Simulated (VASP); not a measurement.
# RbGe in VASP: further runs

RbGe is run at these levels: PBE; tasks: single point.

All numbers are computed with VASP 6.6.1; they aren't measurements. Logs are shortened: lines on timing, memory, paths and dates and some standing lists are left out, and cuts for length are marked.

## (1) The cell of the first run

Symmetry: P6_3/mmc, No. 194, hexagonal system. The conventional cell has a = 4.441 Å, b = 4.441 Å, c = 6.345 Å, α = 90.00°, β = 90.00°, γ = 120.00°. Rb (site symmetry -3m) has 6 Ge at 3.02 Å and 2 Rb at 3.17 Å within 4.0 Å. Ge (site symmetry -6m2) has 6 Rb at 3.02 Å and 6 Ge at 4.08 Å within 4.1 Å.

## (2) Single point, PBE

INCAR

```
ALGO     = Normal         # electronic algorithm
EDIFF    = 1E-6           # SCF threshold, eV
ENCUT    = 500            # plane-wave cutoff, eV
GGA      = PE             # functional
GGA_COMPAT= F            
ISIF     = 2              # what is computed and relaxed
ISMEAR   = 0              # smearing method
LASPH    = T              # aspherical terms in the spheres
LCHARG   = F              # write CHGCAR
LREAL    = F              # projectors in reciprocal space
LWAVE    = F              # write WAVECAR
NBANDS   = 31             # bands
NELM     = 120            # most SCF steps
PREC     = Accurate       # precision mode
SIGMA    = 0.1            # smearing width, eV
```

KPOINTS

```
k-points
0
Gamma
  6 6 4
```

POSCAR

```
RbGe
1.0
    4.4414516581      0.0000000000      0.0000000000
   -2.2207258290      3.8464099655      0.0000000000
    0.0000000000      0.0000000000      6.3449314722
Rb Ge
2 2
Direct
    0.0000000000      0.0000000000      0.0000000000
    0.0000000000      0.0000000000      0.5000000000
    0.3333333333      0.6666666667      0.2500000000
    0.6666666667      0.3333333333      0.7500000000
```

Potentials or basis: VASP PAW PBE potentials, release 64 (Rb_sv, Ge_d).

Run with:

```bash
$ cat potpaw_PBE.64/Rb_sv/POTCAR potpaw_PBE.64/Ge_d/POTCAR > POTCAR
$ mpirun -np 1 vasp_std > vasp.out
```

OUTCAR:

```text
EDIFF = 1E-6
   ENCUT = 500
   GGA = PE
   ISIF = 2
   ISMEAR = 0
   LASPH = T
   LREAL = F
   NELM = 120
   PREC = Accurate

 ion  position               nearest neighbor table
   1  0.000  0.000  0.000-   3 3.02   4 3.02   3 3.02   4 3.02   4 3.02   3 3.02   2 3.17   2 3.17
                             2 5.46   2 5.46   2 5.46   2 5.46   2 5.46   2 5.46   2 5.46   2 5.46
   2  0.000  0.000  0.500-   3 3.02   4 3.02   3 3.02   4 3.02   4 3.02   3 3.02   1 3.17   1 3.17
                             1 5.46   1 5.46   1 5.46   1 5.46   1 5.46   1 5.46   1 5.46   1 5.46
   3  0.333  0.667  0.250-   1 3.02   2 3.02   1 3.02   2 3.02   1 3.02   2 3.02
   4  0.667  0.333  0.750-   1 3.02   2 3.02   1 3.02   2 3.02   1 3.02   2 3.02

  LATTYP: Found a hexagonal cell.
 ALAT       =     4.4414516581
 C/A-ratio  =     1.4285715484

  Lattice vectors:

 A1 = (   4.4414516581,   0.0000000000,   0.0000000000)
 A2 = (  -2.2207258290,   3.8464099655,   0.0000000000)
 A3 = (   0.0000000000,   0.0000000000,   6.3449314722)

Analysis of symmetry for initial positions (statically):
=====================================================================
 Subroutine PRICEL returns:
 Original cell was already a primitive cell.

 Routine SETGRP: Setting up the symmetry group for a
 hexagonal supercell.

 Subroutine GETGRP returns: Found 24 space group operations
 (whereof 12 operations were pure point group operations)
 out of a pool of 24 trial point group operations.

The static configuration has the point symmetry D_3d.
 The point group associated with its full space group is D_6h.

Analysis of symmetry for dynamics (positions and initial velocities):
=====================================================================
 Subroutine PRICEL returns:
 Original cell was already a primitive cell.

 Routine SETGRP: Setting up the symmetry group for a
 hexagonal supercell.

 Subroutine GETGRP returns: Found 24 space group operations
 (whereof 12 operations were pure point group operations)
 out of a pool of 24 trial point group operations.

The dynamic configuration has the point symmetry D_3d.
 The point group associated with its full space group is D_6h.

 Subroutine INISYM returns: Found 24 space group operations
 (whereof 12 operations are pure point group operations),
 and found     1 'primitive' translations

----------------------------------------------------------------------------------------

                                     Primitive cell

  volume of cell :     108.3945

  direct lattice vectors                    reciprocal lattice vectors
     4.441451658  0.000000000  0.000000000     0.225151612  0.129991344  0.000000000
    -2.220725829  3.846409965  0.000000000     0.000000000  0.259982687  0.000000000
     0.000000000  0.000000000  6.344931472     0.000000000  0.000000000  0.157606115

  length of vectors
     4.441451658  4.441451658  6.344931472     0.259982687  0.259982687  0.157606115

  position of ions in fractional coordinates (direct lattice)
     0.000000000  0.000000000  0.000000000
     0.000000000  0.000000000  0.500000000
     0.333333333  0.666666667  0.250000000
     0.666666667  0.333333333  0.750000000

  ion indices of the primitive-cell ions
   primitive index   ion index
                 1           1
                 2           2
                 3           3
                 4           4

----------------------------------------------------------------------------------------

 KPOINTS: k-points

Automatic generation of k-mesh.
 Grid dimensions read from file:
 generate k-points for:    6    6    4

 Generating k-lattice:

  Cartesian coordinates                     Fractional coordinates (reciprocal lattice)
     0.037525269  0.021665224  0.000000000     0.166666667  0.000000000  0.000000000
     0.000000000  0.043330448  0.000000000     0.000000000  0.166666667  0.000000000
     0.000000000  0.000000000  0.039401529     0.000000000  0.000000000  0.250000000

  Length of vectors
     0.043330448  0.043330448  0.039401529

  Shift w.r.t. Gamma in fractional coordinates (k-lattice)
     0.000000000  0.000000000  0.000000000

 Subroutine IBZKPT returns following result:
 ===========================================

 Found     21 irreducible k-points:

 Following reciprocal coordinates:
            Coordinates               Weight
  0.000000  0.000000  0.000000      1.000000
  0.166667 -0.000000  0.000000      6.000000
  0.333333  0.000000  0.000000      6.000000
  0.500000 -0.000000  0.000000      3.000000
  0.166667  0.166667  0.000000      6.000000
  0.333333  0.166667  0.000000     12.000000
[... 13 lines left out ...]
  0.333333  0.166667  0.500000     12.000000
  0.333333  0.333333  0.500000      2.000000
   k-points           NKPTS =     21   k-points in BZ     NKDIM =     21   number of bands    NBANDS=     31
   number of dos      NEDOS =    301   number of ions     NIONS =      4
   total plane-waves  NPLWV =  49152
   dimension x,y,z NGX =    32 NGY =   32 NGZ =   48
   dimension x,y,z NGXF=    64 NGYF=   64 NGZF=   96
   ions per type =               2   2
   NGX,Y,Z   is equivalent  to a cutoff of  11.98, 11.98, 12.58 a.u.
   NGXF,Y,Z  is equivalent  to a cutoff of  23.96, 23.96, 25.15 a.u.
 SYSTEM =  unknown system
   PREC   = accura    normal or accurate (medium, high low for compatibility)
   ISTART =      0    job   : 0-new  1-cont  2-samecut
   ICHARG =      2    charge: 1-file 2-atom 10-const
   ISPIN  =      1    spin polarized calculation?
   LNONCOLLINEAR =      F non collinear calculations
   LSORBIT =      F    spin-orbit coupling
   LASPH  =      T    aspherical Exc in radial PAW
   ENCUT  =  500.0 eV  36.75 Ry    6.06 a.u.   8.10  8.10 11.57*2*pi/ulx,y,z
   NELM   =    120;   NELMIN=  2; NELMDL= -5     # of ELM steps
   EDIFF  = 0.1E-05   stopping-criterion for ELM
   LREAL  =      F    real-space projection
   EDIFFG = 0.1E-04   stopping-criterion for IOM
   NSW    =      0    number of steps for IOM
   IBRION =     -1    ionic relax: 0-MD 1-quasi-New 2-CG
   NFREE  =      0    steps in history (QN), initial steepest desc. (CG)
   ISIF   =      2    stress and relaxation
   ISYM   =      2    0-nonsym 1-usesym 2-fastsym
   POTIM  = 0.5000    time-step for ionic-motion
   TEBEG  =    0.0;   TEEND  =   0.0 temperature during run
   PSTRESS=    0.0 pullay stress
   NELECT =      46.0000    total number of electrons
   NUPDOWN=      -1.0000    fix difference up-down
   EMIN   =  10.00;   EMAX   =-10.00  energy-range for DOS
   EFERMI =   0.00;   METHOD = LEGACY
   ISMEAR =     0;   SIGMA  =   0.10  broadening in eV -4-tet -1-fermi 0-gaus
   EFERMI_NEDOS =   21; number of points for ismear=-14 and -15
   IALGO  =     38    algorithm
   IMIX   =      4    mixing-type and parameters
     AMIX     =   0.40;   BMIX     =  1.00
     AMIX_MAG =   1.60;   BMIX_MAG =  1.00
  volume/ion in A,a.u.               =      27.10       182.87
  Fermi-wavevector in a.u.,A,eV,Ry     =   1.230245  2.324826 20.592457  1.513503
  Thomas-Fermi vector in A             =   2.365101
   LORBIT       =      0    0 simple, 1 ext, 2 COOP (PROOUT), +10 PAW based schemes
   GGA     = PE    functional components
   LHFCALC =     F    Hartree Fock is set to
   AEXX    =    0.0000 exact exchange contribution
   IVDW    =     0    specifies the selected vdW correction
   LEPSILON=     F    determine dielectric tensor
   LRPA    =     F    only Hartree local field effects (RPA)
 non-spin polarized calculation
 Gauss-broadening in eV      SIGMA  =   0.10
  energy-cutoff  :      500.00
  volume of cell :      108.39
 maximum number of plane-waves:      2764
   NGX = 17   NGY = 17   NGZ = 23

 number of electron      45.9999993 magnetization

 Free energy of the ion-electron system (eV)
  ---------------------------------------------------
  ext. energy  EPLUGINS =         0.00000000
  ---------------------------------------------------
  free energy    TOTEN  =        -5.33594262 eV

  energy without entropy =       -5.30859068  energy(sigma->0) =       -5.32226665

 E-fermi :   3.1521     XC(G=0):  -9.4023

 val. band max:        3.1272618209   @ k =   0.3333   0.0000   0.0000
 cond. band min:       3.2007135927   @ k =   0.3333   0.1667   0.5000
 fundamental gap:      0.0734517718
 Fermi energy:         3.1521445914

 k-point     1 :       0.0000    0.0000    0.0000
  band No.  band energies     occupation
      1     -24.1881      2.00000
      2     -23.8596      2.00000
      3     -21.4850      2.00000
      4     -21.4841      2.00000
      5     -21.4821      2.00000
      6     -21.4821      2.00000
[... 23 lines left out ...]
     30       7.6245      0.00000
     31       8.0285      0.00000

 k-point     2 :       0.1667   -0.0000    0.0000
  band No.  band energies     occupation
      1     -24.1817      2.00000
      2     -23.8563      2.00000
      3     -21.4847      2.00000
      4     -21.4839      2.00000
      5     -21.4828      2.00000
      6     -21.4821      2.00000
[... 23 lines left out ...]
     30       8.4513      0.00000
     31       9.1182      0.00000

 k-point     3 :       0.3333    0.0000    0.0000
  band No.  band energies     occupation
      1     -24.1688      2.00000
      2     -23.8499      2.00000
      3     -21.4840      2.00000
      4     -21.4838      2.00000
      5     -21.4836      2.00000
      6     -21.4810      2.00000
[... 23 lines left out ...]
     30       9.6669      0.00000
     31       9.8056      0.00000

 k-point     4 :       0.5000   -0.0000    0.0000
  band No.  band energies     occupation
      1     -24.1623      2.00000
      2     -23.8467      2.00000
      3     -21.4842      2.00000
      4     -21.4836      2.00000
      5     -21.4836      2.00000
      6     -21.4802      2.00000
[... 533 lines left out ...]
     30       8.6515      0.00000
     31      10.3186      0.00000

 k-point    20 :       0.3333    0.1667    0.5000
  band No.  band energies     occupation
      1     -24.0088      2.00000
      2     -24.0088      2.00000
      3     -21.4844      2.00000
      4     -21.4844      2.00000
      5     -21.4808      2.00000
      6     -21.4808      2.00000
[... 23 lines left out ...]
     30       9.3347      0.00000
     31      10.4040      0.00000

 k-point    21 :       0.3333    0.3333    0.5000
  band No.  band energies     occupation
      1     -24.0064      2.00000
      2     -24.0064      2.00000
      3     -21.4845      2.00000
      4     -21.4845      2.00000
      5     -21.4805      2.00000
      6     -21.4805      2.00000
[... 23 lines left out ...]
     30       9.7292      0.00000
     31       9.7846      0.00000

------------------------ aborting loop because EDIFF is reached ----------------------------------------

  FORCE on cell =-STRESS in cart. coord.  units (eV):
  Direction    XX          YY          ZZ          XY          YZ          ZX
  --------------------------------------------------------------------------------------
  -------------------------------------------------------------------------------------
  Total        9.7192684      9.7192684      6.9508032      0.0000000     -0.0000000      0.0000000
  in kB      143.6602814    143.6602814    102.7396603      0.0000000     -0.0000000      0.0000000
  external PRESSURE =     130.0200744 kB  Pullay stress =       0.0000000 kB

 VOLUME and BASIS-vectors are now :
 -----------------------------------------------------------------------------
  energy-cutoff  :      500.00
  volume of cell :      108.39
      direct lattice vectors                 reciprocal lattice vectors
     4.441451658  0.000000000  0.000000000     0.225151612  0.129991344  0.000000000
    -2.220725829  3.846409965  0.000000000     0.000000000  0.259982687  0.000000000
     0.000000000  0.000000000  6.344931472     0.000000000  0.000000000  0.157606115

 POSITION                                       TOTAL-FORCE (eV/Angst)
 -----------------------------------------------------------------------------------
      0.00000      0.00000      0.00000        -0.000000      0.000000     -0.000000
      0.00000      0.00000      3.17247        -0.000000      0.000000     -0.000000
     -0.00000      2.56427      1.58623        -0.000000      0.000000     -0.000000
      2.22073      1.28214      4.75870         0.000000     -0.000000      0.000000
 -----------------------------------------------------------------------------------
    total drift:                                0.000000      0.000000      0.000000

  FREE ENERGIE OF THE ION-ELECTRON SYSTEM (eV)
  ---------------------------------------------------
  free  energy   TOTEN  =        -5.3359426172 eV

  energy  without entropy=       -5.3085906820  energy(sigma->0) =       -5.32226665
```

Wall time 29 s (1 thread of AMD EPYC 9R45 (Zen 5), shared host); peak memory 0.2 GiB.

What came out:

```
Free energy            : -5.3359 eV
Pressure               : 13.0 GPa
Band gap on the k mesh : zero (bands 23 and 24 overlap by 0.47 eV)
```

Stress tensor (GPa, compression positive):
```
14.37  0.00  0.00
 0.00 14.37  0.00
 0.00  0.00 10.27
```

Levels at points of the mesh, in eV from the Fermi level:
```
           k point  band 21  band 22  band 23  band 24  band 25  band 26
(0.00, 0.00, 0.00)    -2.17    -0.74    -0.74     1.77     1.77     2.17
(0.50, 0.00, 0.00)    -2.05    -0.43    -0.38     0.22     0.42     0.92
(0.00, 0.00, 0.50)    -0.35    -0.35     0.19     0.19     0.19     0.19
(0.50, 0.00, 0.50)    -1.47    -1.47     0.34     0.34     0.88     0.88
```

Caveat: the cell stands under pressure.

## (3) Single point, PBE

This run uses another cell than the first one, of 57.72 Å³/atom.

INCAR

```
ALGO = Normal
EDIFF = 1E-6
ENCUT = 500
GGA = PE
GGA_COMPAT = F
ISIF = 2
ISMEAR = 0
LASPH = T
LCHARG = T
LELF = T
LREAL = F
LVHAR = T
LWAVE = F
NBANDS = 31
NELM = 120
PREC = Accurate
SIGMA = 0.1
```

KPOINTS is that of step 2.

POSCAR

```
RbGe
1.0
    6.1117220156      0.0000000000      0.0000000000
   -3.0558610078      5.2929065264      0.0000000000
    0.0000000000      0.0000000000      7.1374817081
Rb Ge
2 2
Direct
    0.3333333333      0.6666666667     -0.0588801461
    0.6666666667      0.3333333333      0.4411198539
    0.3333333333      0.6666666667      0.4409801461
    0.6666666667      0.3333333333      0.9409801461
```

Potentials or basis: VASP PAW PBE potentials, release 64 (Rb_sv, Ge_d).

Run with:

```bash
$ cat potpaw_PBE.64/Rb_sv/POTCAR potpaw_PBE.64/Ge_d/POTCAR > POTCAR
$ mpirun -np 1 vasp_std > vasp.out
```

Wall time 91 s (1 thread of AMD EPYC 9R45 (Zen 5), shared host); peak memory 0.37 GiB.

The run converged. Its results:

```
Free energy            : -6.9395 eV
Pressure               : 0.1 GPa
Band gap on the k mesh : zero (bands 23 and 24 overlap by 0.23 eV)
```

Stress tensor (GPa, compression positive):
```
 0.25  0.00  0.00
 0.00  0.25  0.00
 0.00  0.00 -0.11
```

Levels at points of the mesh, in eV from the Fermi level:
```csv
k point,band 21,band 22,band 23,band 24,band 25,band 26
"(0.00, 0.00, 0.00)",-0.37,-0.05,-0.05,0.22,0.22,0.91
"(0.50, 0.00, 0.00)",-0.62,-0.12,-0.07,-0.03,0.31,0.59
"(0.00, 0.00, 0.50)",-0.44,-0.44,0.03,0.03,0.03,0.03
"(0.50, 0.00, 0.50)",-0.93,-0.93,0.15,0.15,0.24,0.24
```
